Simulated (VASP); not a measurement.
Method: RPBE GGA, VASP's PBE PAW potentials (set 64) (plane waves; VASP).

The input files of a VASP run:

File POSCAR:
```
TiS2
1
    1.7105270517    -2.9627201425     0.0000000000
    1.7105270517     2.9627201425     0.0000000000
    0.0000000000     0.0000000000     7.4085096046
Ti S
1 2
Direct
  0.0000000000   0.0000000000   0.0000000000
  0.3333330000   0.6666670000   0.1895939191
  0.6666670000   0.3333330000   0.8104060809
```

### INCAR
```
# general
SYSTEM   =  TiS2
PREC     =  Accurate
ENCUT    =  520
LREAL    =  F
LASPH    =  T

# electronic loop
EDIFF    =  1E-7
NELM     =  100
ALGO     =  Normal
LMAXMIX  =  4

# smearing
ISMEAR   =  0
SIGMA    =  0.05

# functional
GGA      =  RP

# ions
IBRION   =  2
NSW      =  30
ISIF     =  4
EDIFFG   =  -0.01

# output
LWAVE    =  F
LCHARG   =  F
```

KPOINTS:
```
Automatic mesh
0
Gamma
7 7 3
0 0 0
```

POTCAR, in this order: Ti_sv S (PBE.64 set). Program: vasp_std.

The resulting files:

File OUTCAR:
```
 ion  position               nearest neighbor table
   1  0.000  0.000  0.000-   2 2.42   3 2.42   3 2.42   2 2.42   3 2.42   2 2.42
   2  0.333  0.667  0.190-   1 2.42   1 2.42   1 2.42
   3  0.667  0.333  0.810-   1 2.42   1 2.42   1 2.42
  LATTYP: Found a hexagonal cell.
 ALAT       =     3.4210544336
 C/A-ratio  =     2.1655632053
 Subroutine PRICEL returns:
 Original cell was already a primitive cell.
 Subroutine GETGRP returns: Found 12 space group operations
The static configuration has the point symmetry D_3d.
The dynamic configuration has the point symmetry D_3d.
 Subroutine INISYM returns: Found 12 space group operations
 Subroutine IBZKPT returns following result:
 Found     20 irreducible k-points:

 Following reciprocal coordinates:
            Coordinates               Weight
  0.000000  0.000000  0.000000      1.000000
  0.142857  0.000000  0.000000      6.000000
  0.285714 -0.000000  0.000000      6.000000
  0.428571 -0.000000  0.000000      6.000000
  0.142857  0.142857  0.000000      6.000000
  0.285714  0.142857  0.000000     12.000000
  0.428571  0.142857  0.000000      6.000000
  0.285714  0.285714  0.000000      6.000000
  0.000000  0.000000  0.333333      2.000000
  0.142857  0.000000  0.333333      6.000000
  0.000000  0.142857  0.333333      6.000000
  0.285714 -0.000000  0.333333      6.000000
 -0.000000  0.285714  0.333333      6.000000
  0.428571 -0.000000  0.333333      6.000000
 -0.000000  0.428571  0.333333      6.000000
  0.142857  0.142857  0.333333     12.000000
  0.285714  0.142857  0.333333     12.000000
 -0.142857  0.428571  0.333333     12.000000
  0.428571  0.142857  0.333333     12.000000
  0.285714  0.285714  0.333333     12.000000
   k-points           NKPTS =     20   k-points in BZ     NKDIM =     20   number of bands    NBANDS=     16
   number of dos      NEDOS =    301   number of ions     NIONS =      3
   total plane-waves  NPLWV =  43904
   dimension x,y,z NGX =    28 NGY =   28 NGZ =   56
   dimension x,y,z NGXF=    56 NGYF=   56 NGZF=  112
   ions per type =               1   2
   PREC   = accura    normal or accurate (medium, high low for compatibility)
   ISTART =      0    job   : 0-new  1-cont  2-samecut
   ICHARG =      2    charge: 1-file 2-atom 10-const
   ISPIN  =      1    spin polarized calculation?
   LNONCOLLINEAR =      F non collinear calculations
   LSORBIT =      F    spin-orbit coupling
   INIWAV =      1    electr: 0-lowe 1-rand  2-diag
   ENCUT  =  520.0 eV  38.22 Ry    6.18 a.u.   6.36  6.36 13.77*2*pi/ulx,y,z
   NELM   =    100;   NELMIN=  2; NELMDL= -5     # of ELM steps
   EDIFF  = 0.1E-06   stopping-criterion for ELM
   LREAL  =      F    real-space projection
   NLSPLINE    = F    spline interpolate recip. space projectors
   LMAXMIX     =    4 max onsite mixed and CHGCAR
   VOSKOWN=      0    Vosko Wilk Nusair interpolation
   EDIFFG = -.1E-01   stopping-criterion for IOM
   NSW    =     30    number of steps for IOM
   NBLOCK =      1;   KBLOCK =     30    inner block; outer block
   IBRION =      2    ionic relax: 0-MD 1-quasi-New 2-CG
   NFREE  =      1    steps in history (QN), initial steepest desc. (CG)
   ISIF   =      4    stress and relaxation
   ISYM   =      2    0-nonsym 1-usesym 2-fastsym
   TEIN   =    0.0    initial temperature
   TEBEG  =    0.0;   TEEND  =   0.0 temperature during run
   SMASS  =  -3.00    Nose mass-parameter (am)
   PSTRESS=    0.0 pullay stress
   NELECT =      24.0000    total number of electrons
   EFERMI =   0.00;   METHOD = LEGACY
   ISMEAR =     0;   SIGMA  =   0.05  broadening in eV -4-tet -1-fermi 0-gaus
   IALGO  =     38    algorithm
   LDIAG  =      T    sub-space diagonalisation (order eigenvalues)
   IMIX   =      4    mixing-type and parameters
...
```

File OSZICAR:
```
       N       E                     dE             d eps       ncg     rms          rms(c)
DAV:   1     0.213448048883E+03    0.21345E+03   -0.11740E+04   640   0.143E+03
DAV:   2     0.166358459156E+00   -0.21328E+03   -0.21114E+03   736   0.365E+02
DAV:   3    -0.221393790599E+02   -0.22306E+02   -0.21033E+02  1032   0.108E+02
DAV:   4    -0.228442665135E+02   -0.70489E+00   -0.70455E+00   824   0.203E+01
DAV:   5    -0.228829901676E+02   -0.38724E-01   -0.38722E-01  1032   0.381E+00    0.151E+01
DAV:   6    -0.198742586300E+02    0.30087E+01   -0.39529E+01   856   0.526E+01    0.115E+01
DAV:   7    -0.192315369098E+02    0.64272E+00   -0.18524E+01   896   0.316E+01    0.624E+00
DAV:   8    -0.191565564098E+02    0.74981E-01   -0.56824E+00   776   0.187E+01    0.397E+00
DAV:   9    -0.189706305177E+02    0.18593E+00   -0.15850E+00   864   0.990E+00    0.553E-01
DAV:  10    -0.189717192907E+02   -0.10888E-02   -0.41576E-02   744   0.172E+00    0.510E-01
DAV:  11    -0.189754246179E+02   -0.37053E-02   -0.20317E-02   880   0.864E-01    0.524E-01
DAV:  12    -0.189709812385E+02    0.44434E-02   -0.46724E-02   952   0.151E+00    0.158E-01
DAV:  13    -0.189707274951E+02    0.25374E-03   -0.15970E-03   784   0.331E-01    0.364E-02
DAV:  14    -0.189706826303E+02    0.44865E-04   -0.67269E-04   816   0.182E-01    0.520E-02
DAV:  15    -0.189706502403E+02    0.32390E-04   -0.20259E-04   856   0.116E-01    0.114E-02
DAV:  16    -0.189706504359E+02   -0.19566E-06   -0.89796E-06   744   0.291E-02    0.729E-03
DAV:  17    -0.189706494030E+02    0.10329E-05   -0.21337E-06  1000   0.101E-02    0.372E-03
DAV:  18    -0.189706494837E+02   -0.80635E-07   -0.37112E-07   584   0.602E-03
   1 F= -.18970649E+02 E0= -.18970453E+02  d E =-.189706E+02
       N       E                     dE             d eps       ncg     rms          rms(c)
DAV:   1    -0.189781204301E+02   -0.74710E-02   -0.68218E-01   640   0.501E+00    0.536E-01
DAV:   2    -0.189799680962E+02   -0.18477E-02   -0.45022E-02   664   0.163E+00    0.385E-01
DAV:   3    -0.189790843474E+02    0.88375E-03   -0.10183E-02   864   0.867E-01    0.163E-01
DAV:   4    -0.189788224022E+02    0.26195E-03   -0.15950E-03   816   0.282E-01    0.130E-01
DAV:   5    -0.189787435100E+02    0.78892E-04   -0.45220E-04   688   0.156E-01    0.365E-02
DAV:   6    -0.189787340978E+02    0.94122E-05   -0.57473E-05   760   0.535E-02    0.196E-02
DAV:   7    -0.189787323209E+02    0.17768E-05   -0.60910E-06   816   0.184E-02    0.110E-02
DAV:   8    -0.189787321714E+02    0.14956E-06   -0.15120E-06   800   0.671E-03    0.621E-03
DAV:   9    -0.189787320450E+02    0.12644E-06   -0.22348E-07   648   0.383E-03    0.271E-03
DAV:  10    -0.189787320007E+02    0.44263E-07   -0.19438E-08   344   0.108E-03
   2 F= -.18978732E+02 E0= -.18978375E+02  d E =-.808252E-02
       N       E                     dE             d eps       ncg     rms          rms(c)
DAV:   1    -0.189808468616E+02   -0.21148E-02   -0.93980E-01   640   0.587E+00    0.624E-01
DAV:   2    -0.189837319875E+02   -0.28851E-02   -0.62215E-02   656   0.190E+00    0.474E-01
DAV:   3    -0.189823704376E+02    0.13615E-02   -0.17144E-02   872   0.109E+00    0.203E-01
DAV:   4    -0.189818819329E+02    0.48850E-03   -0.26641E-03   824   0.364E-01    0.152E-01
DAV:   5    -0.189817763711E+02    0.10556E-03   -0.64355E-04   680   0.170E-01    0.456E-02
DAV:   6    -0.189817634772E+02    0.12894E-04   -0.94757E-05   776   0.656E-02    0.239E-02
DAV:   7    -0.189817609395E+02    0.25377E-05   -0.91217E-06   784   0.228E-02    0.144E-02
DAV:   8    -0.189817604208E+02    0.51878E-06   -0.24971E-06   840   0.882E-03    0.811E-03
DAV:   9    -0.189817603219E+02    0.98899E-07   -0.24747E-07   664   0.385E-03
   3 F= -.18981760E+02 E0= -.18981145E+02  d E =-.111108E-01
       N       E                     dE             d eps       ncg     rms          rms(c)
DAV:   1    -0.189981055820E+02   -0.16345E-01   -0.70312E-01   640   0.937E+00    0.823E-01
DAV:   2    -0.189937549744E+02    0.43506E-02   -0.13672E-01   688   0.284E+00    0.775E-01
DAV:   3    -0.189876056353E+02    0.61493E-02   -0.60763E-02   832   0.193E+00    0.304E-01
DAV:   4    -0.189852445518E+02    0.23611E-02   -0.11112E-02   768   0.705E-01    0.130E-01
DAV:   5    -0.189850243551E+02    0.22020E-03   -0.59909E-04   720   0.199E-01    0.492E-02
DAV:   6    -0.189849653169E+02    0.59038E-04   -0.13358E-04   848   0.857E-02    0.209E-02
DAV:   7    -0.189849324604E+02    0.32856E-04   -0.39964E-05   752   0.412E-02    0.107E-02
DAV:   8    -0.189849290060E+02    0.34544E-05   -0.15556E-05   816   0.204E-02    0.589E-03
DAV:   9    -0.189849284994E+02    0.50662E-06   -0.15252E-06   752   0.108E-02    0.177E-03
DAV:  10    -0.189849284900E+02    0.93769E-08   -0.18458E-07   648   0.375E-03
   4 F= -.18984928E+02 E0= -.18984715E+02  d E =-.316817E-02
       N       E                     dE             d eps       ncg     rms          rms(c)
DAV:   1    -0.189983647207E+02   -0.13436E-01   -0.66523E-01   640   0.909E+00    0.793E-01
DAV:   2    -0.189930211750E+02    0.53435E-02   -0.11618E-01   672   0.265E+00    0.652E-01
DAV:   3    -0.189883107737E+02    0.47104E-02   -0.46025E-02   824   0.171E+00    0.277E-01
DAV:   4    -0.189863428336E+02    0.19679E-02   -0.90710E-03   760   0.634E-01    0.119E-01
DAV:   5    -0.189861505245E+02    0.19231E-03   -0.50913E-04   712   0.185E-01    0.438E-02
DAV:   6    -0.189861057923E+02    0.44732E-04   -0.11174E-04   872   0.765E-02    0.213E-02
DAV:   7    -0.189860801633E+02    0.25629E-04   -0.30402E-05   744   0.380E-02    0.917E-03
DAV:   8    -0.189860775171E+02    0.26462E-05   -0.10690E-05   816   0.178E-02    0.493E-03
DAV:   9    -0.189860771758E+02    0.34122E-06   -0.11327E-06   752   0.918E-03    0.130E-03
DAV:  10    -0.189860772025E+02   -0.26697E-07   -0.18110E-07   656   0.371E-03
   5 F= -.18986077E+02 E0= -.18986028E+02  d E =-.431688E-02
```

File OUTCAR:
```
------------------------ aborting loop because EDIFF is reached ----------------------------------------
  FORCE on cell =-STRESS in cart. coord.  units (eV):
  Direction    XX          YY          ZZ          XY          YZ          ZX
  --------------------------------------------------------------------------------------
  Total        0.0650484      0.0650484      0.0372049     -0.0000000      0.0000000      0.0000000
  in kB        1.3879239      1.3879243      0.7938337     -0.0000000      0.0000000      0.0000000
  external PRESSURE =       1.1898940 kB  Pullay stress =       0.0000000 kB
  volume of cell :       75.09
      direct lattice vectors                 reciprocal lattice vectors
     1.728209395 -2.993346921  0.000000000     0.289316793 -0.167037104  0.000000000
     1.728209395  2.993346921 -0.000000000     0.289316793  0.167037104  0.000000000
    -0.000000000  0.000000000  7.257683247     0.000000000  0.000000000  0.137785016
  FREE ENERGIE OF THE ION-ELECTRON SYSTEM (eV)
  ---------------------------------------------------
  free  energy   TOTEN  =       -18.9860772025 eV

  energy  without entropy=      -18.9859793502  energy(sigma->0) =      -18.98602828

 reached required accuracy - stopping structural energy minimisation
```
(Selected blocks of OUTCAR.)

**CONTCAR**
```
TiS2
   1.00000000000000
     1.7282093953764366   -2.9933469213239201    0.0000000000000000
     1.7282093953764366    2.9933469213239201   -0.0000000000000000
    -0.0000000000000000    0.0000000000000000    7.2576832469598473
  Ti              S
     1     2
Direct
     0.0000000000000000    0.0000000000000000    0.0000000000000000
     0.3333330000000032    0.6666669999999968    0.1953222152699030
     0.6666669999999968    0.3333330000000032    0.8046777847300971
```

Without a dispersion term in the relaxation, distances and binding between the weakly bound layers, chains or molecules are unreliable, and so is what depends on them.

The compound is TiS2 in the 1T layered structure. This cell is one point of a volume scan, at 0.97 of the reference volume. Symmetry was kept, so distortions that lower it aren't found.
